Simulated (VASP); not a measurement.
# ThPb3 (Pm-3m) in VASP: notebook

Runs on ThPb3. Level: PBEsol. Tasks: single point.

All numbers are computed with VASP 6.6.1; they aren't measurements. Logs are shortened: lines on timing, memory, paths and dates and some standing lists are left out, and cuts for length are marked.

## (1) Starting point

The structure is cubic, space group Pm-3m (No. 221). The conventional cell has a = 4.837 Å, b = 4.837 Å, c = 4.837 Å, α = 90.00°, β = 90.00°, γ = 90.00°. Around Th (site symmetry m-3m) lie 12 Pb at 3.42 Å. Pb (site symmetry 4/mmm) has 4 Th at 3.42 Å and 8 Pb at 3.42 Å as nearest neighbours.

The cell was built by a generator and isn't the measured one.

## (2) Single point, PBEsol

Input file INCAR:

```
SYSTEM = ThPb3
ALGO = Normal ; EDIFF = 1E-6
ENCUT = 520 ; GGA = PS
ISIF = 2 ; ISMEAR = 0
LASPH = .True. ; LCHARG = .False.
LREAL = .False. ; LWAVE = .False.
NBANDS = 35 ; NELM = 100
PREC = Accurate ; SIGMA = 0.15
```

Input file KPOINTS:

```
k-points
0
Gamma
  8 8 8
  0 0 0
```

Input file POSCAR:

```
ThPb3
1.0
    4.8366276646      0.0000000000      0.0000000000
    0.0000000000      4.8366276646      0.0000000000
    0.0000000000      0.0000000000      4.8366276646
Th Pb
1 3
Direct
    0.0000000000      0.0000000000      0.0000000000
    0.0000000000      0.5000000000      0.5000000000
    0.5000000000      0.5000000000      0.0000000000
    0.5000000000      0.0000000000      0.5000000000
```

Potentials or basis: VASP PAW PBE potentials, release 64 (Th, Pb_d).

The run is started by

```
> cat potpaw_PBE.64/Th/POTCAR potpaw_PBE.64/Pb_d/POTCAR > POTCAR
> mpirun -np 1 vasp_std > vasp.out
```

OUTCAR:

```text
SYSTEM = ThPb3
   EDIFF = 1E-6
   ENCUT = 520
   GGA = PS
   ISIF = 2
   ISMEAR = 0
   LASPH = .True.
   LREAL = .False.
   NELM = 100
   PREC = Accurate

 ion  position               nearest neighbor table
   1  0.000  0.000  0.000-   2 3.42   3 3.42   4 3.42   2 3.42   4 3.42   2 3.42   3 3.42   2 3.42
                             3 3.42   4 3.42   4 3.42   3 3.42
   2  0.000  0.500  0.500-   1 3.42   3 3.42   4 3.42   1 3.42   3 3.42   1 3.42   4 3.42   1 3.42
                             3 3.42   4 3.42   3 3.42   4 3.42
   3  0.500  0.500  0.000-   1 3.42   2 3.42   4 3.42   2 3.42   4 3.42   1 3.42   4 3.42   4 3.42
                             1 3.42   2 3.42   2 3.42   1 3.42
   4  0.500  0.000  0.500-   1 3.42   2 3.42   3 3.42   1 3.42   3 3.42   2 3.42   3 3.42   3 3.42
                             1 3.42   2 3.42   1 3.42   2 3.42

  LATTYP: Found a simple cubic cell.
 ALAT       =     4.8366276646

  Lattice vectors:

 A1 = (   4.8366276646,   0.0000000000,   0.0000000000)
 A2 = (   0.0000000000,   4.8366276646,   0.0000000000)
 A3 = (   0.0000000000,   0.0000000000,   4.8366276646)

Analysis of symmetry for initial positions (statically):
=====================================================================
 Subroutine PRICEL returns:
 Original cell was already a primitive cell.

 Routine SETGRP: Setting up the symmetry group for a
 simple cubic supercell.

 Subroutine GETGRP returns: Found 48 space group operations
 (whereof 48 operations were pure point group operations)
 out of a pool of 48 trial point group operations.

The static configuration has the point symmetry O_h .

Analysis of symmetry for dynamics (positions and initial velocities):
=====================================================================
 Subroutine PRICEL returns:
 Original cell was already a primitive cell.

 Routine SETGRP: Setting up the symmetry group for a
 simple cubic supercell.

 Subroutine GETGRP returns: Found 48 space group operations
 (whereof 48 operations were pure point group operations)
 out of a pool of 48 trial point group operations.

The dynamic configuration has the point symmetry O_h .

 Subroutine INISYM returns: Found 48 space group operations
 (whereof 48 operations are pure point group operations),
 and found     1 'primitive' translations

----------------------------------------------------------------------------------------

                                     Primitive cell

  volume of cell :     113.1431

  direct lattice vectors                    reciprocal lattice vectors
     4.836627665  0.000000000  0.000000000     0.206755630  0.000000000  0.000000000
     0.000000000  4.836627665  0.000000000     0.000000000  0.206755630  0.000000000
     0.000000000  0.000000000  4.836627665     0.000000000  0.000000000  0.206755630

  length of vectors
     4.836627665  4.836627665  4.836627665     0.206755630  0.206755630  0.206755630

  position of ions in fractional coordinates (direct lattice)
     0.000000000  0.000000000  0.000000000
     0.000000000  0.500000000  0.500000000
     0.500000000  0.500000000  0.000000000
     0.500000000  0.000000000  0.500000000

  ion indices of the primitive-cell ions
   primitive index   ion index
                 1           1
                 2           2
                 3           3
                 4           4

----------------------------------------------------------------------------------------

 KPOINTS: k-points

Automatic generation of k-mesh.
 Grid dimensions read from file:
 generate k-points for:    8    8    8

 Generating k-lattice:

  Cartesian coordinates                     Fractional coordinates (reciprocal lattice)
     0.025844454  0.000000000  0.000000000     0.125000000  0.000000000  0.000000000
     0.000000000  0.025844454  0.000000000     0.000000000  0.125000000  0.000000000
     0.000000000  0.000000000  0.025844454     0.000000000  0.000000000  0.125000000

  Length of vectors
     0.025844454  0.025844454  0.025844454

  Shift w.r.t. Gamma in fractional coordinates (k-lattice)
     0.000000000  0.000000000  0.000000000

 Subroutine IBZKPT returns following result:
 ===========================================

 Found     35 irreducible k-points:

 Following reciprocal coordinates:
            Coordinates               Weight
  0.000000  0.000000  0.000000      1.000000
  0.125000  0.000000  0.000000      6.000000
  0.250000  0.000000  0.000000      6.000000
  0.375000  0.000000  0.000000      6.000000
  0.500000  0.000000  0.000000      3.000000
  0.125000  0.125000  0.000000     12.000000
[... 16 lines left out ...]
  0.375000  0.375000  0.125000     24.000000
  0.500000  0.375000  0.125000     24.000000
 [... further k-points ...]
   k-points           NKPTS =     35   k-points in BZ     NKDIM =     35   number of bands    NBANDS=     35
   number of dos      NEDOS =    301   number of ions     NIONS =      4
   total plane-waves  NPLWV =  46656
   dimension x,y,z NGX =    36 NGY =   36 NGZ =   36
   dimension x,y,z NGXF=    72 NGYF=   72 NGZF=   72
   ions per type =               1   3
   NGX,Y,Z   is equivalent  to a cutoff of  12.37, 12.37, 12.37 a.u.
   NGXF,Y,Z  is equivalent  to a cutoff of  24.75, 24.75, 24.75 a.u.
 SYSTEM =  ThPb3
   PREC   = accura    normal or accurate (medium, high low for compatibility)
   ISTART =      0    job   : 0-new  1-cont  2-samecut
   ICHARG =      2    charge: 1-file 2-atom 10-const
   ISPIN  =      1    spin polarized calculation?
   LNONCOLLINEAR =      F non collinear calculations
   LSORBIT =      F    spin-orbit coupling
   LASPH  =      T    aspherical Exc in radial PAW
   ENCUT  =  520.0 eV  38.22 Ry    6.18 a.u.   8.99  8.99  8.99*2*pi/ulx,y,z
   NELM   =    100;   NELMIN=  2; NELMDL= -5     # of ELM steps
   EDIFF  = 0.1E-05   stopping-criterion for ELM
   LREAL  =      F    real-space projection
   EDIFFG = 0.1E-04   stopping-criterion for IOM
   NSW    =      0    number of steps for IOM
   IBRION =     -1    ionic relax: 0-MD 1-quasi-New 2-CG
   NFREE  =      0    steps in history (QN), initial steepest desc. (CG)
   ISIF   =      2    stress and relaxation
   ISYM   =      2    0-nonsym 1-usesym 2-fastsym
   POTIM  = 0.5000    time-step for ionic-motion
   TEBEG  =    0.0;   TEEND  =   0.0 temperature during run
   PSTRESS=    0.0 pullay stress
   NELECT =      54.0000    total number of electrons
   NUPDOWN=      -1.0000    fix difference up-down
   EMIN   =  10.00;   EMAX   =-10.00  energy-range for DOS
   EFERMI =   0.00;   METHOD = LEGACY
   ISMEAR =     0;   SIGMA  =   0.15  broadening in eV -4-tet -1-fermi 0-gaus
   EFERMI_NEDOS =   21; number of points for ismear=-14 and -15
   IALGO  =     38    algorithm
   IMIX   =      4    mixing-type and parameters
     AMIX     =   0.40;   BMIX     =  1.00
     AMIX_MAG =   1.60;   BMIX_MAG =  1.00
  volume/ion in A,a.u.               =      28.29       190.88
  Fermi-wavevector in a.u.,A,eV,Ry     =   1.279372  2.417662 22.269909  1.636792
  Thomas-Fermi vector in A             =   2.411861
   LORBIT       =      0    0 simple, 1 ext, 2 COOP (PROOUT), +10 PAW based schemes
   GGA     = PS    functional components
   LHFCALC =     F    Hartree Fock is set to
   AEXX    =    0.0000 exact exchange contribution
   IVDW    =     0    specifies the selected vdW correction
   LEPSILON=     F    determine dielectric tensor
   LRPA    =     F    only Hartree local field effects (RPA)
 non-spin polarized calculation
 Gauss-broadening in eV      SIGMA  =   0.15
  energy-cutoff  :      520.00
  volume of cell :      113.14
 maximum number of plane-waves:      3112
 NGX is ok and might be reduce to    36
   NGX = 17   NGY = 17   NGZ = 17

 number of electron      54.0000037 magnetization

 Free energy of the ion-electron system (eV)
  ---------------------------------------------------
  ext. energy  EPLUGINS =         0.00000000
  ---------------------------------------------------
  free energy    TOTEN  =       -21.19981147 eV

  energy without entropy =      -21.16174666  energy(sigma->0) =      -21.18077907

 E-fermi :   8.3161     XC(G=0): -10.9359

 val. band max:        8.3079262790   @ k =   0.1250   0.1250   0.0000
 cond. band min:       8.3179219092   @ k =   0.1250   0.0000   0.0000
 fundamental gap:      0.0099956302
 Fermi energy:         8.3160608832

 k-point     1 :       0.0000    0.0000    0.0000
  band No.  band energies     occupation
      1     -31.8463      2.00000
      2      -9.7788      2.00000
      3      -9.7788      2.00000
      4      -9.7788      2.00000
      5      -8.7111      2.00000
      6      -8.7111      2.00000
[... 27 lines left out ...]
     34      10.0034      0.00000
     35      10.2669      0.00000

 k-point     2 :       0.1250    0.0000    0.0000
  band No.  band energies     occupation
      1     -31.8460      2.00000
      2      -9.8195      2.00000
      3      -9.7976      2.00000
      4      -9.7976      2.00000
      5      -8.7076      2.00000
      6      -8.6876      2.00000
[... 27 lines left out ...]
     34      10.0046      0.00000
     35      10.4070      0.00000

 k-point     3 :       0.2500    0.0000    0.0000
  band No.  band energies     occupation
      1     -31.8454      2.00000
      2      -9.9110      2.00000
      3      -9.8402      2.00000
      4      -9.8402      2.00000
      5      -8.6987      2.00000
      6      -8.6304      2.00000
[... 27 lines left out ...]
     34      10.3097      0.00000
     35      10.4391      0.00000
[... 723 lines left out ...]
 k-point    23 :       0.3750    0.3750    0.1250
  band No.  band energies     occupation
      1     -31.8435      2.00000
      2      -9.9845      2.00000
      3      -9.9248      2.00000
      4      -9.9217      2.00000
      5      -8.6042      2.00000
      6      -8.5731      2.00000
[... 27 lines left out ...]
     34      10.3633      0.00000
     35      10.3956      0.00000

 k-point    24 :       0.5000    0.3750    0.1250
  band No.  band energies     occupation
      1     -31.8433      2.00000
      2      -9.9683      2.00000
      3      -9.9516      2.00000
      4      -9.9221      2.00000
      5      -8.5835      2.00000
      6      -8.5660      2.00000
[... 27 lines left out ...]
     34      10.2550      0.00000
     35      10.4496      0.00000

 [... further k-points ...]
[... 5 lines left out ...]
  --------------------------------------------------------------------------------------
  -------------------------------------------------------------------------------------
  Total       -0.0237843     -0.0237843     -0.0237843      0.0000000     -0.0000000      0.0000000
  in kB       -0.3368001     -0.3368001     -0.3368001      0.0000000     -0.0000000      0.0000000
  external PRESSURE =      -0.3368001 kB  Pullay stress =       0.0000000 kB

 VOLUME and BASIS-vectors are now :
 -----------------------------------------------------------------------------
  energy-cutoff  :      520.00
  volume of cell :      113.14
      direct lattice vectors                 reciprocal lattice vectors
     4.836627665  0.000000000  0.000000000     0.206755630  0.000000000  0.000000000
     0.000000000  4.836627665  0.000000000     0.000000000  0.206755630  0.000000000
     0.000000000  0.000000000  4.836627665     0.000000000  0.000000000  0.206755630

 POSITION                                       TOTAL-FORCE (eV/Angst)
 -----------------------------------------------------------------------------------
      0.00000      0.00000      0.00000         0.000000      0.000000      0.000000
      0.00000      2.41831      2.41831         0.000000      0.000000      0.000000
      2.41831      2.41831      0.00000         0.000000      0.000000      0.000000
      2.41831      0.00000      2.41831         0.000000      0.000000      0.000000
 -----------------------------------------------------------------------------------
    total drift:                                0.000000      0.000000      0.000000

  FREE ENERGIE OF THE ION-ELECTRON SYSTEM (eV)
  ---------------------------------------------------
  free  energy   TOTEN  =       -21.1998114702 eV

  energy  without entropy=      -21.1617466630  energy(sigma->0) =      -21.18077907
```

Run time: 83 s. Hardware: 1 thread of Intel Xeon Platinum 8488C (Sapphire Rapids), shared host; peak memory 0.29 GiB.

Results:

* Free energy: -21.1998 eV
* Pressure: 0.0 GPa
* Band gap on the k mesh: none (metal or under the smearing width)

Caveat: the PAW data sets were made with another functional, which shifts forces and pressure a little; spin-orbit coupling is left out, which moves the levels of the heavy elements.

## (3) Single point, PBEsol (engineering shear strain xy -0.1050, strain +e along x and -e along y +0.0000)

Input file INCAR:

```
ALGO = Normal
EDIFF = 1E-6
ENCUT = 520
GGA = PS
ISIF = 2
ISMEAR = 0
LASPH = T
LCHARG = F
LREAL = F
LWAVE = F
NBANDS = 35
NELM = 100
PREC = Accurate
SIGMA = 0.15
```

Input file KPOINTS:

```
k-points
0
Gamma
  8 8 8
```

Changes to POSCAR since step 2:

```diff
@@ -2,4 +2,4 @@
 1.0
-    4.8366276646      0.0000000000      0.0000000000
-    0.0000000000      4.8366276646      0.0000000000
+    4.8366276646     -0.2539229524      0.0000000000
+   -0.2539229524      4.8366276646      0.0000000000
     0.0000000000      0.0000000000      4.8366276646
```

Potentials or basis: VASP PAW PBE potentials, release 64 (Th, Pb_d).

The run is started by

```
> cat potpaw_PBE.64/Th/POTCAR potpaw_PBE.64/Pb_d/POTCAR > POTCAR
> mpirun -np 1 vasp_std > vasp.out
```

Wall time 4.2 min (1 thread of Intel Xeon Platinum 8488C (Sapphire Rapids), shared host); peak memory 0.49 GiB.

It converged, with:

```
Free energy            : -21.0606 eV
Pressure               : 1.0 GPa
Band gap on the k mesh : none (metal or under the smearing width)
```

Stress tensor (GPa, compression positive):
```
1.43 3.69 0.00
3.69 1.43 0.00
0.00 0.00 0.13
```

Levels at points of the mesh, in eV from the Fermi level:
| k point | band 24 | band 25 | band 26 | band 27 | band 28 | band 29 | band 30 | band 31 |
| --- | --- | --- | --- | --- | --- | --- | --- | --- |
| (0.00, 0.00, 0.00) | -2.62 | -2.17 | -0.03 | 0.28 | 0.45 | 0.68 | 1.30 | 1.34 |
| (0.50, 0.00, 0.00) | -2.81 | -2.26 | -0.58 | -0.26 | -0.26 | 0.67 | 1.25 | 1.66 |
| (0.50, 0.50, 0.00) | -2.04 | -1.48 | -1.21 | -0.14 | -0.08 | 0.24 | 1.52 | 1.55 |
| (0.00, 0.00, 0.50) | -2.51 | -2.22 | -0.98 | -0.40 | -0.05 | 0.53 | 1.45 | 1.57 |
| (0.50, 0.00, 0.50) | -2.07 | -1.83 | -0.70 | -0.23 | 0.01 | 0.30 | 1.63 | 1.63 |
| (0.50, 0.50, 0.50) | -3.08 | -2.77 | -2.30 | 1.30 | 1.41 | 1.47 | 1.48 | 1.64 |

Caveat: the PAW data sets were made with another functional, which shifts forces and pressure a little; spin-orbit coupling is left out, which moves the levels of the heavy elements.
